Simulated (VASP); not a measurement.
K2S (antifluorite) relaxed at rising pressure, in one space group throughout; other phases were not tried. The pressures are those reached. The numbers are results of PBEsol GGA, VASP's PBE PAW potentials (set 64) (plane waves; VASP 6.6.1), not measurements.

```tsv
P (GPa)	V (Å³/atom)	k-mesh
0.04	32.885	5×5×5
4.92	27.858	6×6×6
10.00	25.131	6×6×6
20.14	21.936	6×6×6
29.95	20.013	6×6×6
```

A change of mesh leaves a small step in the series.

**Question.** Fit an equation of state and predict the volume at 44.89 GPa.

**Answer.** Least squares on the third-order Birch-Murnaghan form, P = (3B0/2)(y⁷ − y⁵)[1 + (3/4)(B′ − 4)(y² − 1)] with y = (V0/V)^(1/3), gives V0 = 32.900 Å³/atom, B0 = 21 GPa and B′ = 4.2, and so 18.079 Å³/atom. The run gave 18.034 Å³/atom, -0.3 % from the fit.

Pressures at which the relaxation failed are left out.

The compound is K2S in the antifluorite structure.
